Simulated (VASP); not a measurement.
VASP runs on Rb (space group Im-3m) share one base input (PBE GGA, plane waves, VASP's PBE PAW potentials (set 64)) and change the settings named in each case.

INCAR:
```
! general
SYSTEM  = Rb
PREC    = Accurate
ENCUT   = 300
LREAL   = .FALSE.
LASPH   = .TRUE.

! electronic loop
EDIFF   = 1E-6
NELM    = 100
ALGO    = Normal
LMAXMIX = 4

! smearing
ISMEAR  = 0
SIGMA   = 0.1

! functional
GGA     = PE

! ions
ISIF    = 2

! output
LWAVE   = .FALSE.
LCHARG  = .FALSE.
```

### POSCAR
```
Rb
1
   -2.7826250000     2.7826250000     2.7826250000
    2.7826250000    -2.7826250000     2.7826250000
    2.7826250000     2.7826250000    -2.7826250000
Rb
1
Direct
  0.0000000000   0.0000000000   0.0000000000
```

KPOINTS:
```
Automatic mesh
0
Gamma
7 7 7
0 0 0
```

POTCAR, in this order: Rb_sv (PBE.64 set). Program: vasp_std.

```json
[
 {"change": "base run", "E(σ→0) (eV/atom)": "-0.9352", "pressure (GPa)": "0.12", "−TS (eV)": "-0.0050"},
 {"change": "EDIFF = 1E-09, ENCUT = 420, KPOINTS 10×10×10 Γ-centred mesh", "E(σ→0) (eV/atom)": "-0.9300", "pressure (GPa)": "___", "−TS (eV)": "___"},
 {"change": "EDIFF = 1E-03, ENCUT = 180, GGA removed, SIGMA = 0.2, KPOINTS 1×1×1 Γ-centred mesh, POTCAR Rb_sv (LDA.64 set)", "E(σ→0) (eV/atom)": "-2.1064", "pressure (GPa)": "-0.75", "−TS (eV)": "-0.1128"},
 {"change": "ENCUT = 240, KPOINTS 2×2×2 Γ-centred mesh", "E(σ→0) (eV/atom)": "-0.5434", "pressure (GPa)": "-0.20", "−TS (eV)": "-0.0423"},
 {"change": "ENCUT = 150, GGA removed, KPOINTS 2×2×2 Γ-centred mesh, POTCAR Rb_sv (LDA.64 set)", "E(σ→0) (eV/atom)": "-0.6871", "pressure (GPa)": "-2.97", "−TS (eV)": "-0.0423"},
 {"change": "ENCUT = 150, KPOINTS 4×4×4 Γ-centred mesh", "E(σ→0) (eV/atom)": "-0.8708", "pressure (GPa)": "-2.14", "−TS (eV)": "-0.0211"},
 {"change": "ENCUT = 240, KPOINTS 6×6×6 Γ-centred mesh", "E(σ→0) (eV/atom)": "-0.9142", "pressure (GPa)": "0.11", "−TS (eV)": "-0.0124"}
]
```

**Question.** Fill in the missing entries.

**Answer.** 
- EDIFF = 1E-09, ENCUT = 420, KPOINTS 10×10×10 Γ-centred mesh, pressure (GPa): 0.17
- EDIFF = 1E-09, ENCUT = 420, KPOINTS 10×10×10 Γ-centred mesh, −TS (eV): -0.0062

Energies of different potentials or functionals have different zeros.  At 300 eV the pressure can carry a Pulay error.

Left out are runs that ran out of time, are held back, or changed the cell or the kind of run, fixed moments of cells without a moment, rows past the twelfth, gaps on odd meshes, pressures of charged cells and columns that move by less than the noise.

The structure is a typed Rb crystal. The cell was not relaxed at this level, its lattice was scaled by up to 2.5 %.
